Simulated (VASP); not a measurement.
Output of a VASP run:

OUTCAR:
```
 ion  position               nearest neighbor table
   1  0.000  0.000  0.000-   2 2.98   2 2.98   2 2.98   2 2.98   2 2.98   2 2.98
   2  0.500  0.500  0.500-   1 2.98   1 2.98   1 2.98   1 2.98   1 2.98   1 2.98
  LATTYP: Found a face centered cubic cell.
 ALAT       =     5.9550125132
 Subroutine PRICEL returns:
 Original cell was already a primitive cell.
 Subroutine GETGRP returns: Found 48 space group operations
The static configuration has the point symmetry O_h .
The dynamic configuration has the point symmetry O_h .
 Subroutine INISYM returns: Found 48 space group operations
 Subroutine IBZKPT returns following result:
 Found     35 irreducible k-points:

 Following reciprocal coordinates:
            Coordinates               Weight
  0.000000  0.000000  0.000000      1.000000
  0.111111  0.000000  0.000000      8.000000
  0.222222  0.000000  0.000000      8.000000
  0.333333  0.000000  0.000000      8.000000
  0.444444  0.000000  0.000000      8.000000
  0.111111  0.111111  0.000000      6.000000
  0.222222  0.111111  0.000000     24.000000
  0.333333  0.111111  0.000000     24.000000
  0.444444  0.111111  0.000000     24.000000
 -0.444444  0.111111  0.000000     24.000000
 -0.333333  0.111111  0.000000     24.000000
 -0.222222  0.111111  0.000000     24.000000
 -0.111111  0.111111  0.000000     12.000000
  0.222222  0.222222  0.000000      6.000000
  0.333333  0.222222  0.000000     24.000000
  0.444444  0.222222  0.000000     24.000000
 -0.444444  0.222222  0.000000     24.000000
 -0.333333  0.222222  0.000000     24.000000
 -0.222222  0.222222  0.000000     12.000000
  0.333333  0.333333  0.000000      6.000000
  0.444444  0.333333  0.000000     24.000000
 -0.444444  0.333333  0.000000     24.000000
 -0.333333  0.333333  0.000000     12.000000
  0.444444  0.444444  0.000000      6.000000
 -0.444444  0.444444  0.000000     12.000000
  0.333333  0.222222  0.111111     24.000000
  0.444444  0.222222  0.111111     48.000000
 -0.444444  0.222222  0.111111     48.000000
  0.444444  0.333333  0.111111     24.000000
 -0.444444  0.333333  0.111111     48.000000
 -0.333333  0.333333  0.111111     48.000000
 -0.222222  0.333333  0.111111     24.000000
 -0.444444  0.444444  0.111111     24.000000
 -0.333333  0.444444  0.111111     24.000000
 -0.333333  0.444444  0.222222     24.000000
   k-points           NKPTS =     35   k-points in BZ     NKDIM =     35   number of bands    NBANDS=     11
   number of dos      NEDOS =    601   number of ions     NIONS =      2
   total plane-waves  NPLWV =  32768
   dimension x,y,z NGX =    32 NGY =   32 NGZ =   32
   dimension x,y,z NGXF=    64 NGYF=   64 NGZF=   64
   ions per type =               1   1
   PREC   = accura    normal or accurate (medium, high low for compatibility)
   ISTART =      0    job   : 0-new  1-cont  2-samecut
   ICHARG =      2    charge: 1-file 2-atom 10-const
   ISPIN  =      1    spin polarized calculation?
   LNONCOLLINEAR =      F non collinear calculations
   LSORBIT =      F    spin-orbit coupling
   INIWAV =      1    electr: 0-lowe 1-rand  2-diag
   ENCUT  =  520.0 eV  38.22 Ry    6.18 a.u.   7.83  7.83  7.83*2*pi/ulx,y,z
   NELM   =    100;   NELMIN=  2; NELMDL= -5     # of ELM steps
   EDIFF  = 0.1E-06   stopping-criterion for ELM
   LREAL  =      F    real-space projection
   NLSPLINE    = F    spline interpolate recip. space projectors
   LMAXMIX     =    6 max onsite mixed and CHGCAR
   VOSKOWN=      0    Vosko Wilk Nusair interpolation
   EDIFFG = 0.1E-05   stopping-criterion for IOM
   NSW    =      0    number of steps for IOM
   NBLOCK =      1;   KBLOCK =      1    inner block; outer block
   IBRION =     -1    ionic relax: 0-MD 1-quasi-New 2-CG
   NFREE  =      0    steps in history (QN), initial steepest desc. (CG)
   ISIF   =      2    stress and relaxation
   ISYM   =      2    0-nonsym 1-usesym 2-fastsym
   TEIN   =    0.0    initial temperature
   TEBEG  =    0.0;   TEEND  =   0.0 temperature during run
...
```

**OSZICAR**
```
       N       E                     dE             d eps       ncg     rms          rms(c)
DAV:   1     0.697531283593E+02    0.69753E+02   -0.59535E+03   794   0.111E+03
DAV:   2    -0.370996326129E+01   -0.73463E+02   -0.69609E+02  1145   0.282E+02
DAV:   3    -0.101289075127E+02   -0.64189E+01   -0.63405E+01  1245   0.656E+01
DAV:   4    -0.102459487500E+02   -0.11704E+00   -0.11685E+00  1308   0.768E+00
DAV:   5    -0.102473168941E+02   -0.13681E-02   -0.13665E-02  1283   0.775E-01    0.127E+01
DAV:   6    -0.994302056411E+01    0.30430E+00   -0.91812E-01  1236   0.571E+00    0.905E+00
DAV:   7    -0.996991562824E+01   -0.26895E-01   -0.19147E-01  1316   0.301E+00    0.319E+00
DAV:   8    -0.997929332785E+01   -0.93777E-02   -0.24115E-02   982   0.112E+00    0.117E-01
DAV:   9    -0.998046885340E+01   -0.11755E-02   -0.19786E-03  1184   0.406E-01    0.174E-01
DAV:  10    -0.998127729221E+01   -0.80844E-03   -0.17193E-03   969   0.276E-01    0.959E-02
DAV:  11    -0.998125902617E+01    0.18266E-04   -0.26885E-04  1077   0.112E-01    0.117E-02
DAV:  12    -0.998126196671E+01   -0.29405E-05   -0.12207E-05  1105   0.298E-02    0.907E-03
DAV:  13    -0.998126277273E+01   -0.80602E-06   -0.18774E-06  1122   0.113E-02    0.374E-03
DAV:  14    -0.998126296012E+01   -0.18739E-06   -0.67315E-07  1332   0.537E-03    0.103E-03
DAV:  15    -0.998126296078E+01   -0.66905E-09   -0.28474E-08   639   0.147E-03
   1 F= -.99812630E+01 E0= -.99812630E+01  d E =0.000000E+00
```

File OUTCAR:
```
------------------------ aborting loop because EDIFF is reached ----------------------------------------
  FORCE on cell =-STRESS in cart. coord.  units (eV):
  Direction    XX          YY          ZZ          XY          YZ          ZX
  --------------------------------------------------------------------------------------
  Total       -0.0000288     -0.0000288     -0.0000288     -0.0000000     -0.0000000      0.0000000
  in kB       -0.0008749     -0.0008749     -0.0008749     -0.0000000     -0.0000000      0.0000000
  external PRESSURE =      -0.0008749 kB  Pullay stress =       0.0000000 kB
  volume of cell :       52.79
      direct lattice vectors                 reciprocal lattice vectors
     0.000000000  2.977506257  2.977506257    -0.167925760  0.167925760  0.167925760
     2.977506257  0.000000000  2.977506257     0.167925760 -0.167925760  0.167925760
     2.977506257  2.977506257  0.000000000     0.167925760  0.167925760 -0.167925760
  FREE ENERGIE OF THE ION-ELECTRON SYSTEM (eV)
  ---------------------------------------------------
  free  energy   TOTEN  =        -9.9812629608 eV

  energy  without entropy=       -9.9812629608  energy(sigma->0) =       -9.98126296

 total charge

# of ion       s       p       d       tot
------------------------------------------
    1        0.246   6.552   0.606   7.404
    2        1.318   2.469   0.000   3.787
--------------------------------------------------
tot          1.564   9.022   0.606  11.191
```
(Selected blocks of OUTCAR.)

**POSCAR**
```
EuS
1
   -0.0000000000     2.9775062566     2.9775062566
    2.9775062566     0.0000000000     2.9775062566
    2.9775062566     2.9775062566    -0.0000000000
Eu S
1 1
Direct
  0.0000000000   0.0000000000   0.0000000000
  0.5000000000   0.5000000000   0.5000000000
```

**Question.** Reconstruct the remaining input files.

**Answer.** This is not unique; one that fits is the input of the run itself, RPBE GGA, plane waves, VASP's PBE PAW potentials (set 64).

KPOINTS:
```
Automatic mesh
0
Gamma
 9 9 9
0 0 0
```

**INCAR**
```
ALGO = Normal
EDIFF = 1E-7
ENCUT = 520
GGA = RP
ISIF = 2
ISMEAR = -5
LASPH = .True.
LCHARG = .True.
LMAXMIX = 6
LORBIT = 11
LREAL = .False.
LWAVE = .False.
NEDOS = 601
NELM = 100
PREC = Accurate
SYSTEM = EuS
```

POTCAR, in this order: Eu_2 S (PBE.64 set). Program: vasp_std.

The 4f electrons are frozen in the core of the lanthanide potential, so 4f levels, which can set the real gap, and their magnetism are missing.

The compound is EuS in the rock salt structure. It was relaxed first.
